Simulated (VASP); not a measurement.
# YPt (I4/mmm) in VASP: further runs

The runs below take YPt through single point, relaxation of cell and atoms, with PBE.

Program: VASP 6.6.1. These are calculated values, not measurements. Logs are shortened: lines on timing, memory, paths and dates and some standing lists are left out, and cuts for length are marked.

### Step 1. The cell of the first run

The typed cell holds 2 atoms: a = 4.078 Å, b = 4.078 Å, c = 4.078 Å, α = 119.98°, β = 119.98°, γ = 90.03°.

The cell was built from a structure type or drawn by symmetry, and may not be a known phase.

### Step 2. Single point, PBE

The input, INCAR:

```
  PREC = Accurate
  ENCUT = 520
  EDIFF = 1E-6
  ISMEAR = 0
  SIGMA = 0.1
  LREAL = False
  LASPH = True
  NELM = 100
  ALGO = Normal
  ISIF = 2
  LWAVE = False
  LCHARG = False
  GGA = PE
  NBANDS = 18
```

The input, KPOINTS:

```
regular mesh
0
Gamma
  6 6 6
```

The input, POSCAR:

```
YPt
1.0
   -2.0397484233      2.0397484233      2.8830076743
    2.0397484233     -2.0397484233      2.8830076743
    2.0397484233      2.0397484233     -2.8830076743
Y Pt
1 1
Direct
    0.5000000000      0.5000000000      0.0000000000
    0.0000000000      0.0000000000      0.0000000000
```

Potentials or basis: VASP PAW PBE potentials, release 64 (Y_sv, Pt).

The run is started by

```console
cat potpaw_PBE.64/Y_sv/POTCAR potpaw_PBE.64/Pt/POTCAR > POTCAR
mpirun -np 1 vasp_std > vasp.out
```

OUTCAR:

```text
PREC = Accurate
   ENCUT = 520
   EDIFF = 1E-6
   ISMEAR = 0
   LREAL = False
   LASPH = True
   NELM = 100
   ISIF = 2
   GGA = PE

 ion  position               nearest neighbor table
   1  0.500  0.500  0.000-   2 2.88   2 2.88   2 2.88   2 2.88   2 2.88   2 2.88
   2  0.000  0.000  0.000-   1 2.88   1 2.88   1 2.88   1 2.88   1 2.88   1 2.88

  LATTYP: Found a body centered tetragonal cell.
 ALAT       =     4.0794968466
 C/A-ratio  =     1.4134133609

  Lattice vectors:

 A1 = (  -2.0397484233,   2.0397484233,   2.8830076743)
 A2 = (   2.0397484233,  -2.0397484233,   2.8830076743)
 A3 = (   2.0397484233,   2.0397484233,  -2.8830076743)

Analysis of symmetry for initial positions (statically):
=====================================================================
 Subroutine PRICEL returns:
 Original cell was already a primitive cell.

 Routine SETGRP: Setting up the symmetry group for a
 body centered tetragonal supercell.

 Subroutine GETGRP returns: Found 16 space group operations
 (whereof 16 operations were pure point group operations)
 out of a pool of 16 trial point group operations.

The static configuration has the point symmetry D_4h.

Analysis of symmetry for dynamics (positions and initial velocities):
=====================================================================
 Subroutine PRICEL returns:
 Original cell was already a primitive cell.

 Routine SETGRP: Setting up the symmetry group for a
 body centered tetragonal supercell.

 Subroutine GETGRP returns: Found 16 space group operations
 (whereof 16 operations were pure point group operations)
 out of a pool of 16 trial point group operations.

The dynamic configuration has the point symmetry D_4h.

 Subroutine INISYM returns: Found 16 space group operations
 (whereof 16 operations are pure point group operations),
 and found     1 'primitive' translations

----------------------------------------------------------------------------------------

                                     Primitive cell

  volume of cell :      47.9799

  direct lattice vectors                    reciprocal lattice vectors
    -2.039748423  2.039748423  2.883007674     0.000000000  0.245128269  0.173429993
     2.039748423 -2.039748423  2.883007674     0.245128269  0.000000000  0.173429993
     2.039748423  2.039748423 -2.883007674     0.245128269  0.245128269  0.000000000

  length of vectors
     4.078342863  4.078342863  4.078342863     0.300276257  0.300276257  0.346663722

  position of ions in fractional coordinates (direct lattice)
[... 73 lines left out ...]
   ISPIN  =      1    spin polarized calculation?
   LNONCOLLINEAR =      F non collinear calculations
   LSORBIT =      F    spin-orbit coupling
   LASPH  =      T    aspherical Exc in radial PAW
   ENCUT  =  520.0 eV  38.22 Ry    6.18 a.u.   7.58  7.58  7.58*2*pi/ulx,y,z
   NELM   =    100;   NELMIN=  2; NELMDL= -5     # of ELM steps
   EDIFF  = 0.1E-05   stopping-criterion for ELM
   LREAL  =      F    real-space projection
   EDIFFG = 0.1E-04   stopping-criterion for IOM
   NSW    =      0    number of steps for IOM
   IBRION =     -1    ionic relax: 0-MD 1-quasi-New 2-CG
   NFREE  =      0    steps in history (QN), initial steepest desc. (CG)
   ISIF   =      2    stress and relaxation
   ISYM   =      2    0-nonsym 1-usesym 2-fastsym
   POTIM  = 0.5000    time-step for ionic-motion
   TEBEG  =    0.0;   TEEND  =   0.0 temperature during run
   PSTRESS=    0.0 pullay stress
   NELECT =      21.0000    total number of electrons
   NUPDOWN=      -1.0000    fix difference up-down
   EMIN   =  10.00;   EMAX   =-10.00  energy-range for DOS
   EFERMI =   0.00;   METHOD = LEGACY
   ISMEAR =     0;   SIGMA  =   0.10  broadening in eV -4-tet -1-fermi 0-gaus
   EFERMI_NEDOS =   21; number of points for ismear=-14 and -15
   IALGO  =     38    algorithm
   IMIX   =      4    mixing-type and parameters
     AMIX     =   0.40;   BMIX     =  1.00
     AMIX_MAG =   1.60;   BMIX_MAG =  1.00
  volume/ion in A,a.u.               =      23.99       161.89
  Fermi-wavevector in a.u.,A,eV,Ry     =   1.242973  2.348878 21.020745  1.544981
  Thomas-Fermi vector in A             =   2.377304
   LORBIT       =      0    0 simple, 1 ext, 2 COOP (PROOUT), +10 PAW based schemes
   GGA     = PE    functional components
   LHFCALC =     F    Hartree Fock is set to
   AEXX    =    0.0000 exact exchange contribution
   IVDW    =     0    specifies the selected vdW correction
   LEPSILON=     F    determine dielectric tensor
   LRPA    =     F    only Hartree local field effects (RPA)
 non-spin polarized calculation
 Gauss-broadening in eV      SIGMA  =   0.10
  energy-cutoff  :      520.00
  volume of cell :       47.98
 maximum number of plane-waves:      1308
   NGX = 15   NGY = 15   NGZ = 15

 number of electron      20.9999999 magnetization

 Free energy of the ion-electron system (eV)
  ---------------------------------------------------
  ext. energy  EPLUGINS =         0.00000000
  ---------------------------------------------------
  free energy    TOTEN  =       -14.70356796 eV

  energy without entropy =      -14.69191786  energy(sigma->0) =      -14.69774291

 E-fermi :   5.3122     XC(G=0): -10.6463

 val. band max:        5.2329577411   @ k =  -0.3333   0.5000   0.1667
 cond. band min:       5.3318695629   @ k =  -0.3333   0.3333   0.0000
 fundamental gap:      0.0989118218
 Fermi energy:         5.3121608058

 k-point     1 :       0.0000    0.0000    0.0000
  band No.  band energies     occupation
      1     -37.2375      2.00000
      2     -17.1643      2.00000
      3     -17.1636      2.00000
      4     -17.1636      2.00000
      5      -1.0946      2.00000
      6       1.4571      2.00000
[... 481 lines left out ...]
      5       0.4603      2.00000
      6       1.5247      2.00000
[... 10 lines left out ...]
     17      14.3497      0.00000
     18      14.4503      0.00000

 [... further k-points ...]
[... 5 lines left out ...]
  --------------------------------------------------------------------------------------
  -------------------------------------------------------------------------------------
  Total       -0.0436357     -0.0436357     -0.0305805      0.0000000     -0.0000000     -0.0000000
  in kB       -1.4571155     -1.4571155     -1.0211661      0.0000000     -0.0000000     -0.0000000
  external PRESSURE =      -1.3117990 kB  Pullay stress =       0.0000000 kB

 VOLUME and BASIS-vectors are now :
 -----------------------------------------------------------------------------
  energy-cutoff  :      520.00
  volume of cell :       47.98
      direct lattice vectors                 reciprocal lattice vectors
    -2.039748423  2.039748423  2.883007674     0.000000000  0.245128269  0.173429993
     2.039748423 -2.039748423  2.883007674     0.245128269  0.000000000  0.173429993
     2.039748423  2.039748423 -2.883007674     0.245128269  0.245128269  0.000000000

 POSITION                                       TOTAL-FORCE (eV/Angst)
 -----------------------------------------------------------------------------------
      0.00000      0.00000      2.88301        -0.000000     -0.000000      0.000000
      0.00000      0.00000      0.00000         0.000000      0.000000     -0.000000
 -----------------------------------------------------------------------------------
    total drift:                                0.000000     -0.000000      0.000000

  FREE ENERGIE OF THE ION-ELECTRON SYSTEM (eV)
  ---------------------------------------------------
  free  energy   TOTEN  =       -14.7035679610 eV

  energy  without entropy=      -14.6919178567  energy(sigma->0) =      -14.69774291
```

Run time: 13 s. Hardware: 1 thread of Intel Xeon 6975P-C (Granite Rapids), shared host; peak memory 0.19 GiB.

What came out:

| Property | Result |
| --- | --- |
| Free energy | -14.7036 eV |
| Pressure | -0.1 GPa |
| Band gap on the k mesh | zero (an odd number of electrons rules out a gap without spin polarisation) |

Caveat: spin-orbit coupling is left out, which moves the levels of the heavy elements.

### Step 3. Relaxation of cell and atoms, PBE

This run uses another cell than the first one, of 19.56 Å³/atom.

The input, INCAR:

```
SYSTEM = YPt
PREC = Accurate
ENCUT = 600
EDIFF = 1E-6
ISMEAR = 0
SIGMA = 0.1
LREAL = .FALSE.
LASPH = .TRUE.
NELM = 100
ALGO = Normal
ISIF = 3
LWAVE = .FALSE.
LCHARG = .FALSE.
GGA = PE
IBRION = 2
NSW = 90
EDIFFG = -0.04
```

The input, KPOINTS:

```
Automatic mesh
0
G
  6 6 6
  0 0 0
```

The input, POSCAR:

```
YPt
1.0
   -1.9128668100      1.9128668100      2.6729999500
    1.9128668100     -1.9128668100      2.6729999500
    1.9128668100      1.9128668100     -2.6729999500
Y Pt
1 1
Direct
    0.5000000000      0.5000000000      0.0000000000
    0.0000000000      0.0000000000      0.0000000000
```

Potentials or basis: VASP PAW PBE potentials, release 64 (Y_sv, Pt).

The run is started by

```console
cat potpaw_PBE.64/Y_sv/POTCAR potpaw_PBE.64/Pt/POTCAR > POTCAR
mpirun -np 1 vasp_std > vasp.out
```

Wall time 59 s (1 thread of Intel Xeon 6975P-C (Granite Rapids), shared host); peak memory 0.2 GiB.

Results (log left out):

| Item | Value |
| --- | --- |
| Free energy | -14.7014 eV |
| Relaxed volume | 23.91 Å³/atom |
| Relaxed cell | a = 4.075 Å, b = 4.075 Å, c = 4.075 Å, α = 120.03°, β = 120.03°, γ = 89.94° |
| Space group after relaxing (to 0.1 Å) | Fm-3m (No. 225) |
| Energy gained by relaxing | 320.2 meV/atom |
| Ionic steps | 7 |
| Pressure after relaxing | 0.2 GPa |
| Band gap on the k mesh | zero (an odd number of electrons rules out a gap without spin polarisation) |

Stress tensor (GPa, compression positive):
```
0.19 0.00 0.00
0.00 0.19 0.00
0.00 0.00 0.11
```

The path:
| step | energy change (eV) | largest force (eV/Å) | pressure (GPa) | volume (Å³) |
| --- | --- | --- | --- | --- |
| 1 | 0.0000 | 0.0000 | 27.85 | 39.12 |
| 2 | 0.0626 | 0.0000 | -13.07 | 61.71 |
| 3 | -0.6389 | 0.0000 | -0.85 | 48.39 |
| 4 | -0.6401 | 0.0000 | -0.22 | 48.03 |
| 5 | -0.6402 | 0.0000 | 0.13 | 47.84 |
| 6 | -0.6403 | 0.0000 | 0.13 | 47.84 |
| 7 | -0.6404 | 0.0000 | 0.16 | 47.83 |

Final structure:
```
Y Pt
1.0
    -2.03655    2.03655    2.88291
     2.03655   -2.03655    2.88291
     2.03655    2.03655   -2.88291
Y Pt
1 1
Cartesian
  0.0000 0.0000 2.8829
  0.0000 0.0000 0.0000
```

Levels at points of the mesh, in eV from the Fermi level:
| k point | band 7 | band 8 | band 9 | band 10 | band 11 | band 12 | band 13 | band 14 |
| --- | --- | --- | --- | --- | --- | --- | --- | --- |
| (0.00, 0.00, 0.00) | -3.87 | -3.57 | -3.57 | -3.57 | 3.76 | 3.76 | 3.76 | 5.72 |
| (0.50, 0.00, 0.00) | -2.88 | -2.41 | -2.41 | -2.24 | -1.56 | 0.83 | 0.83 | 3.73 |
| (0.50, 0.50, 0.00) | -3.42 | -3.05 | -2.24 | -2.24 | 0.05 | 3.08 | 4.20 | 4.20 |
| (0.50, 0.50, 0.50) | -3.43 | -3.04 | -2.24 | -2.24 | 0.05 | 3.08 | 4.21 | 4.21 |

Caveat: the volume moved by over 15 % at a fixed basis, so the end points are rough; spin-orbit coupling is left out, which moves the levels of the heavy elements.

The gap in the log of VASP goes by the Fermi energy; the results here count the filled bands.